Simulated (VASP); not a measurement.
# CsLiBr2 (alpha-NaFeO2 type (invented)) (R-3m) in VASP: a series of runs

The runs below take CsLiBr2 (alpha-NaFeO2 type (invented)) through single point, relaxation of cell and atoms, with PBEsol.

Everything below comes from runs of VASP 6.6.1. Logs are shortened: lines on timing, memory, paths and dates and some standing lists are left out, and cuts for length are marked.

**1. The cell of the first run**

It takes space group R-3m (No. 166, trigonal). The conventional cell has a = 4.305 Å, b = 4.305 Å, c = 23.147 Å, α = 90.00°, β = 90.00°, γ = 120.00°. Li (site symmetry -3m) has 6 Br at 2.86 Å within 3.8 Å. Cs (site symmetry -3m) has 6 Br at 3.48 Å and 6 Cs at 4.30 Å and 6 Li at 4.59 Å within 4.6 Å. Br (site symmetry 3m) has 3 Li at 2.86 Å and 3 Cs at 3.48 Å and 3 Br at 3.78 Å within 3.8 Å.

**2. Single point, PBEsol**

INCAR

```
PREC = Accurate
ENCUT = 520
EDIFF = 1E-7
ISMEAR = 0
SIGMA = 0.01
LREAL = F
LASPH = T
NELM = 80
ALGO = Normal
ISIF = 2
LWAVE = F
LCHARG = T
GGA = PS
LELF = T
LVHAR = T
NBANDS = 21
```

KPOINTS

```
Automatic mesh
0
Gamma
  6 6 6
```

POSCAR

```
CsLiBr2
1.0
    2.1523379732      1.2426527327      7.7157717034
   -2.1523379732      1.2426527327      7.7157717034
    0.0000000000     -2.4853059919      7.7157716186
Li Cs Br
1 1 2
Direct
    1.0000000000      0.0000000000      0.0000000000
    0.5000000000      0.5000000000      0.5000000000
    0.2718455737      0.2718455737      0.2718455737
    0.7281544263      0.7281544263      0.7281544263
```

Potentials or basis: VASP PAW PBE potentials, release 64 (Li_sv, Cs_sv, Br).

Started as:

```bash
$ cat potpaw_PBE.64/Li_sv/POTCAR potpaw_PBE.64/Cs_sv/POTCAR potpaw_PBE.64/Br/POTCAR > POTCAR
$ mpirun -np 1 vasp_std > vasp.out
```

OUTCAR:

```text
PREC = Accurate
   ENCUT = 520
   EDIFF = 1E-7
   ISMEAR = 0
   LREAL = F
   LASPH = T
   NELM = 80
   ISIF = 2
   GGA = PS

 ion  position               nearest neighbor table
   1  0.000  0.000  0.000-
   2  0.500  0.500  0.500-
   3  0.272  0.272  0.272-
   4  0.728  0.728  0.728-

  LATTYP: Found a trigonal (rhomboedric) cell.
 ALAT       =     8.1061629359
 COS(alpha) =     0.8589996231

  Lattice vectors:

 A1 = (   2.1523379732,   1.2426527327,   7.7157717034)
 A2 = (  -2.1523379732,   1.2426527327,   7.7157717034)
 A3 = (   0.0000000000,  -2.4853059919,   7.7157716186)

Analysis of symmetry for initial positions (statically):
=====================================================================
 Subroutine PRICEL returns:
 Original cell was already a primitive cell.

 Routine SETGRP: Setting up the symmetry group for a
 trigonal (rhombohedral) supercell.

 Subroutine GETGRP returns: Found 12 space group operations
 (whereof 12 operations were pure point group operations)
 out of a pool of 12 trial point group operations.

The static configuration has the point symmetry D_3d.

Analysis of symmetry for dynamics (positions and initial velocities):
=====================================================================
 Subroutine PRICEL returns:
 Original cell was already a primitive cell.

 Routine SETGRP: Setting up the symmetry group for a
 trigonal (rhombohedral) supercell.

 Subroutine GETGRP returns: Found 12 space group operations
 (whereof 12 operations were pure point group operations)
 out of a pool of 12 trial point group operations.

The dynamic configuration has the point symmetry D_3d.

 Subroutine INISYM returns: Found 12 space group operations
 (whereof 12 operations are pure point group operations),
 and found     1 'primitive' translations

----------------------------------------------------------------------------------------

                                     Primitive cell

  volume of cell :     123.8200

  direct lattice vectors                    reciprocal lattice vectors
     2.152337973  1.242652733  7.715771703     0.232305524  0.134121656  0.043201558
    -2.152337973  1.242652733  7.715771703    -0.232305524  0.134121656  0.043201558
     0.000000000 -2.485305992  7.715771619     0.000000000 -0.268243314  0.043201549

  length of vectors
     8.106162936  8.106162936  8.106162936     0.271699925  0.271699925  0.271699925

  position of ions in fractional coordinates (direct lattice)
     0.000000000  0.000000000  0.000000000
     0.500000000  0.500000000  0.500000000
     0.271845574  0.271845574  0.271845574
     0.728154426  0.728154426  0.728154426

  ion indices of the primitive-cell ions
   primitive index   ion index
                 1           1
                 2           2
                 3           3
                 4           4

----------------------------------------------------------------------------------------

 KPOINTS: Automatic mesh

Automatic generation of k-mesh.
 Grid dimensions read from file:
 generate k-points for:    6    6    6

 Generating k-lattice:

  Cartesian coordinates                     Fractional coordinates (reciprocal lattice)
     0.038717587  0.022353609  0.007200260     0.166666667 -0.000000000 -0.000000000
    -0.038717587  0.022353609  0.007200260    -0.000000000  0.166666667 -0.000000000
     0.000000000 -0.044707219  0.007200258     0.000000000  0.000000000  0.166666667

  Length of vectors
     0.045283321  0.045283321  0.045283321

  Shift w.r.t. Gamma in fractional coordinates (k-lattice)
     0.000000000  0.000000000  0.000000000

 Subroutine IBZKPT returns following result:
 ===========================================

 Found     32 irreducible k-points:

 Following reciprocal coordinates:
            Coordinates               Weight
  0.000000  0.000000  0.000000      1.000000
  0.166667 -0.000000  0.000000      6.000000
  0.333333 -0.000000  0.000000      6.000000
  0.500000 -0.000000  0.000000      3.000000
  0.166667  0.166667  0.000000      6.000000
  0.333333  0.166667  0.000000     12.000000
[... 16 lines left out ...]
  0.500000  0.500000  0.166667      6.000000
 -0.333333  0.500000  0.166667     12.000000
 [... further k-points ...]
   k-points           NKPTS =     32   k-points in BZ     NKDIM =     32   number of bands    NBANDS=     21
   number of dos      NEDOS =    301   number of ions     NIONS =      4
   total plane-waves  NPLWV = 216000
   dimension x,y,z NGX =    60 NGY =   60 NGZ =   60
   dimension x,y,z NGXF=   120 NGYF=  120 NGZF=  120
   ions per type =               1   1   2
   NGX,Y,Z   is equivalent  to a cutoff of  12.31, 12.31, 12.31 a.u.
   NGXF,Y,Z  is equivalent  to a cutoff of  24.61, 24.61, 24.61 a.u.
 SYSTEM =  unknown system
   PREC   = accura    normal or accurate (medium, high low for compatibility)
   ISTART =      0    job   : 0-new  1-cont  2-samecut
   ICHARG =      2    charge: 1-file 2-atom 10-const
   ISPIN  =      1    spin polarized calculation?
   LNONCOLLINEAR =      F non collinear calculations
   LSORBIT =      F    spin-orbit coupling
   LASPH  =      T    aspherical Exc in radial PAW
   ENCUT  =  520.0 eV  38.22 Ry    6.18 a.u.  15.07 15.07 15.07*2*pi/ulx,y,z
   NELM   =     80;   NELMIN=  2; NELMDL= -5     # of ELM steps
   EDIFF  = 0.1E-06   stopping-criterion for ELM
   LREAL  =      F    real-space projection
   EDIFFG = 0.1E-05   stopping-criterion for IOM
   NSW    =      0    number of steps for IOM
   IBRION =     -1    ionic relax: 0-MD 1-quasi-New 2-CG
   NFREE  =      0    steps in history (QN), initial steepest desc. (CG)
   ISIF   =      2    stress and relaxation
   ISYM   =      2    0-nonsym 1-usesym 2-fastsym
   POTIM  = 0.5000    time-step for ionic-motion
   TEBEG  =    0.0;   TEEND  =   0.0 temperature during run
   PSTRESS=    0.0 pullay stress
   NELECT =      26.0000    total number of electrons
   NUPDOWN=      -1.0000    fix difference up-down
   EMIN   =  10.00;   EMAX   =-10.00  energy-range for DOS
   EFERMI =   0.00;   METHOD = LEGACY
   ISMEAR =     0;   SIGMA  =   0.01  broadening in eV -4-tet -1-fermi 0-gaus
   EFERMI_NEDOS =   21; number of points for ismear=-14 and -15
   IALGO  =     38    algorithm
   IMIX   =      4    mixing-type and parameters
     AMIX     =   0.40;   BMIX     =  1.00
     AMIX_MAG =   1.60;   BMIX_MAG =  1.00
  volume/ion in A,a.u.               =      30.96       208.89
  Fermi-wavevector in a.u.,A,eV,Ry     =   0.973051  1.838800 12.882382  0.946828
  Thomas-Fermi vector in A             =   2.103399
   LORBIT       =      0    0 simple, 1 ext, 2 COOP (PROOUT), +10 PAW based schemes
   GGA     = PS    functional components
   LHFCALC =     F    Hartree Fock is set to
   AEXX    =    0.0000 exact exchange contribution
   IVDW    =     0    specifies the selected vdW correction
   LEPSILON=     F    determine dielectric tensor
   LRPA    =     F    only Hartree local field effects (RPA)
 non-spin polarized calculation
 Gauss-broadening in eV      SIGMA  =   0.01
  energy-cutoff  :      520.00
  volume of cell :      123.82
 maximum number of plane-waves:      3348
   NGX = 31   NGY = 31   NGZ = 31

 number of electron      26.0000002 magnetization

 Free energy of the ion-electron system (eV)
  ---------------------------------------------------
  ext. energy  EPLUGINS =         0.00000000
  ---------------------------------------------------
  free energy    TOTEN  =       -12.91117841 eV

  energy without entropy =      -12.91117841  energy(sigma->0) =      -12.91117841

 E-fermi :   0.0037     XC(G=0):  -8.2172

 val. band max:       -0.1717764736   @ k =   0.0000   0.0000   0.0000
 cond. band min:       3.6914134898   @ k =   0.0000   0.0000   0.0000
 fundamental gap:      3.8631899634
 Fermi energy:         0.0037181812

 k-point     1 :       0.0000    0.0000    0.0000
  band No.  band energies     occupation
      1     -44.0350      2.00000
      2     -20.1651      2.00000
      3     -13.0827      2.00000
      4     -12.8599      2.00000
      5      -6.8456      2.00000
      6      -6.6469      2.00000
[... 13 lines left out ...]
     20       8.0420      0.00000
     21       8.0422      0.00000

 k-point     2 :       0.1667   -0.0000    0.0000
  band No.  band energies     occupation
      1     -44.0350      2.00000
      2     -20.1404      2.00000
      3     -13.0480      2.00000
      4     -12.8303      2.00000
      5      -6.8996      2.00000
      6      -6.8543      2.00000
[... 13 lines left out ...]
     20       7.9422      0.00000
     21       8.2381      0.00000

 k-point     3 :       0.3333   -0.0000    0.0000
  band No.  band energies     occupation
      1     -44.0350      2.00000
      2     -20.0901      2.00000
      3     -12.9561      2.00000
      4     -12.7940      2.00000
      5      -7.3171      2.00000
      6      -6.8879      2.00000
[... 13 lines left out ...]
     20       8.4337      0.00000
     21       8.5663      0.00000

 k-point     4 :       0.5000   -0.0000    0.0000
  band No.  band energies     occupation
      1     -44.0349      2.00000
      2     -20.0645      2.00000
      3     -12.8808      2.00000
      4     -12.8056      2.00000
      5      -7.5004      2.00000
      6      -6.9024      2.00000
[... 13 lines left out ...]
     20       8.6275      0.00000
     21       9.3529      0.00000

 k-point     5 :       0.1667    0.1667    0.0000
  band No.  band energies     occupation
      1     -44.0350      2.00000
      2     -20.1404      2.00000
      3     -13.0556      2.00000
      4     -12.8221      2.00000
      5      -6.8961      2.00000
      6      -6.8601      2.00000
[... 13 lines left out ...]
     20       7.6168      0.00000
     21       7.9659      0.00000
[... 382 lines left out ...]
     20       8.4382      0.00000
     21       9.1970      0.00000

 k-point    22 :      -0.1667    0.3333    0.1667
  band No.  band energies     occupation
      1     -44.0349      2.00000
      2     -20.0646      2.00000
      3     -12.9033      2.00000
      4     -12.7811      2.00000
      5      -7.4180      2.00000
      6      -6.9988      2.00000
[... 13 lines left out ...]
     20       8.5952      0.00000
     21       9.0531      0.00000

 k-point    23 :       0.5000    0.5000    0.1667
  band No.  band energies     occupation
      1     -44.0350      2.00000
      2     -20.0900      2.00000
      3     -12.9798      2.00000
      4     -12.7700      2.00000
      5      -7.3190      2.00000
      6      -6.8737      2.00000
[... 13 lines left out ...]
     20       8.2311      0.00000
     21       9.0040      0.00000

 k-point    24 :      -0.3333    0.5000    0.1667
  band No.  band energies     occupation
      1     -44.0349      2.00000
      2     -20.0646      2.00000
      3     -12.9014      2.00000
      4     -12.7845      2.00000
      5      -7.4119      2.00000
      6      -7.0029      2.00000
[... 13 lines left out ...]
     20       8.3898      0.00000
     21       9.3208      0.00000

 [... further k-points ...]

------------------------ aborting loop because EDIFF is reached ----------------------------------------

  FORCE on cell =-STRESS in cart. coord.  units (eV):
  Direction    XX          YY          ZZ          XY          YZ          ZX
  --------------------------------------------------------------------------------------
  -------------------------------------------------------------------------------------
  Total        0.0361402      0.0361402      0.0461460      0.0000000     -0.0000000      0.0000000
  in kB        0.4676385      0.4676385      0.5971098      0.0000000     -0.0000000      0.0000000
  external PRESSURE =       0.5107956 kB  Pullay stress =       0.0000000 kB

 VOLUME and BASIS-vectors are now :
 -----------------------------------------------------------------------------
  energy-cutoff  :      520.00
  volume of cell :      123.82
      direct lattice vectors                 reciprocal lattice vectors
     2.152337973  1.242652733  7.715771703     0.232305524  0.134121656  0.043201558
    -2.152337973  1.242652733  7.715771703    -0.232305524  0.134121656  0.043201558
     0.000000000 -2.485305992  7.715771619     0.000000000 -0.268243314  0.043201549

 POSITION                                       TOTAL-FORCE (eV/Angst)
 -----------------------------------------------------------------------------------
      0.00000      0.00000      0.00000         0.000000     -0.000000      0.000000
      0.00000     -0.00000     11.57366        -0.000000     -0.000000      0.000000
      0.00000     -0.00000      6.29250         0.000000     -0.000000      0.009876
      0.00000     -0.00000     16.85482         0.000000      0.000000     -0.009876
 -----------------------------------------------------------------------------------
    total drift:                               -0.000000     -0.000000      0.000000

  FREE ENERGIE OF THE ION-ELECTRON SYSTEM (eV)
  ---------------------------------------------------
  free  energy   TOTEN  =       -12.9111784067 eV

  energy  without entropy=      -12.9111784067  energy(sigma->0) =      -12.91117841
```

It took 3.7 min on 1 thread of Intel Xeon Platinum 8488C (Sapphire Rapids), shared host; peak memory 0.49 GiB.

What came out:

```
Free energy            : -12.9112 eV
Largest force          : 0.010 eV/Å
Band gap on the k mesh : 3.86 eV, direct
```

Forces on the atoms (eV/Å):
```
Li   0.000  0.000  0.000
Cs   0.000  0.000  0.000
Br   0.000  0.000  0.010
Br   0.000  0.000 -0.010
```

Levels at points of the mesh, in eV from the valence-band top:
| k point | band 11 | band 12 | band 13 | band 14 | band 15 | band 16 |
| --- | --- | --- | --- | --- | --- | --- |
| (0.00, 0.00, 0.00) | -0.19 | -0.19 | 0.00 | 3.86 | 5.38 | 5.72 |
| (0.50, 0.00, 0.00) | -0.99 | -0.23 | -0.19 | 4.54 | 6.00 | 6.89 |
| (0.50, 0.50, 0.00) | -0.73 | -0.51 | -0.44 | 4.30 | 6.37 | 6.45 |
| (0.50, 0.50, 0.50) | -0.43 | -0.31 | -0.31 | 4.55 | 5.19 | 5.69 |

Caveat: the cutoff is under 1.25 times the usual one of these potentials, so pressure, stress and relaxed cells hold a basis-set (Pulay) error; the PAW data sets were made with another functional, which shifts forces and pressure a little; spin-orbit coupling is left out, which moves the levels of the heavy elements.

**3. Single point, PBEsol**

This run uses another cell than the first one, of 31.60 Å³/atom, 1.021 times its volume.

INCAR

```
SYSTEM = CsLiBr2
PREC = Accurate
ENCUT = 520
EDIFF = 1E-6
ISMEAR = 0
SIGMA = 0.1
LREAL = .False.
LASPH = .True.
NELM = 60
ALGO = Normal
ISIF = 2
LWAVE = .False.
LCHARG = .False.
GGA = PS
NBANDS = 21
```

KPOINTS

```
Automatic mesh
0
Gamma
  6 6 6
  0 0 0
```

POSCAR

```
CsLiBr2
1.0
    2.1910926696      1.2650277699      7.5998182964
   -2.1910926696      1.2650277699      7.5998182964
    0.0000000000     -2.5300560580      7.5998182101
Li Cs Br
1 1 2
Direct
    1.0000000000      0.0000000000      0.0000000000
    0.5000000000      0.5000000000      0.5000000000
    0.2723768126      0.2723768126      0.2723768126
    0.7276231874      0.7276231874      0.7276231874
```

Potentials or basis: VASP PAW PBE potentials, release 64 (Li_sv, Cs_sv, Br).

Started as:

```bash
$ cat potpaw_PBE.64/Li_sv/POTCAR potpaw_PBE.64/Cs_sv/POTCAR potpaw_PBE.64/Br/POTCAR > POTCAR
$ mpirun -np 1 vasp_std > vasp.out
```

Wall time 3.1 min (1 thread of Intel Xeon Platinum 8488C (Sapphire Rapids), shared host); peak memory 0.51 GiB.

It converged, with:

- Free energy: -12.9058 eV
- Largest force: 0.033 eV/Å
- Band gap on the k mesh: 3.85 eV, direct

Forces in eV/Å, atoms in the order of the input:
```
Li   0.000  0.000  0.000
Cs   0.000  0.000  0.000
Br   0.000  0.000 -0.033
Br   0.000  0.000  0.033
```

Levels at points of the mesh, in eV from the valence-band top:
```tsv
k point	band 9	band 10	band 11	band 12	band 13	band 14	band 15	band 16	band 17	band 18
(0.00, 0.00, 0.00)	-0.64	-0.64	-0.26	-0.26	0.00	3.85	5.42	5.64	6.58	6.58
(0.50, 0.00, 0.00)	-1.72	-1.15	-0.92	-0.25	-0.18	4.62	6.04	6.78	7.65	7.94
(0.50, 0.50, 0.00)	-1.58	-0.97	-0.68	-0.47	-0.47	4.39	6.32	6.36	7.71	8.40
(0.50, 0.50, 0.50)	-0.64	-0.52	-0.52	-0.38	-0.38	4.63	5.12	5.56	6.77	6.77
```

Caveat: the cutoff is under 1.25 times the usual one of these potentials, so pressure, stress and relaxed cells hold a basis-set (Pulay) error; the PAW data sets were made with another functional, which shifts forces and pressure a little; spin-orbit coupling is left out, which moves the levels of the heavy elements. A k mesh can miss the band edges.

(Part 1 of 2 ends here.)
